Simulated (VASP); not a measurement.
### MgS (110), 5 units in VASP

The cell holds 10 atoms: 5 Mg and 5 S. Cell: a = 3.677 Å, b = 5.200 Å, c = 25.354 Å, α = 90.0°, β = 90.0°, γ = 90.0°. It derives from MgS (rocksalt MgS). Vacuum lies along c.

```
Mg S
1.0
     3.67696    0.00000    0.00000
     0.00000    5.20000    0.00000
     0.00000    0.00000   25.35391
Mg S
5 5
Direct
  0.50000 0.50000 0.36313
  0.00000 0.00000 0.42147
  0.50000 0.50000 0.50000
  0.00000 0.00000 0.57853
  0.50000 0.50000 0.63687
  0.50000 0.00000 0.35205
  0.00000 0.50000 0.42738
  0.50000 0.00000 0.50000
  0.00000 0.50000 0.57262
  0.50000 0.00000 0.64795
```

* method: PBE; plane waves and PAW (Mg, S) (and 1 further level or step)
* program: VASP 6.6.1
* settings of one run: PAW datasets (Mg, S), PAW release PBE 64, 8×6×1 k-mesh, ENCUT 300 eV, ISMEAR 0, SIGMA 0.05 eV
* notes: Values taken over the cell’s volume include its vacuum. Semilocal band edges put the ionisation potential too low and the gap too small. The cell in the plane was kept as given and was not relaxed here.
* ionisation potential of the clean slab: 4.94 eV
* polarisability per area of the slab or monolayer: 0.678 Å

The ionisation potential is 4.94 eV at both faces. The atom that ends on top (S) moved outwards by 0.07 Å, counted from the mean of all atoms.

Measured cost of this study's runs, whether or not they are used above (VASP, PBE, MgS, 10 atoms, k-mesh 8×6×1), all on 4 MPI ranks of Intel Xeon 6975P-C (Granite Rapids), shared host:

| run | cutoff | runs | wall time |
| --- | --- | --- | --- |
| relaxation of atoms | 300 eV | 1 | 49 s |
| SCF and DOS | 300 eV | 1 | 23 s |
| SCF | 300 eV | 2 | 16 s each |
| SCF | 600 eV | 1 | 36 s |

[Lines on the potential files, build, host, timing and source positions are cut from VASP's logs without a mark.]

[Logs are printed without paths, hosts, clocks, repeated set-up lines and the standing remarks that a program may print on its own settings, such as how far it seeks lower states.]

[Hosts, paths, dates, database ids (printed as entryN), source tags and the programs' standing remarks are cut or masked in the printed files.]

[Runs that stopped without an error message from VASP are left out.]

[In band tables of VASP the shares of atoms and orbitals are scaled to a sum of 1 inside the atoms' spheres.]
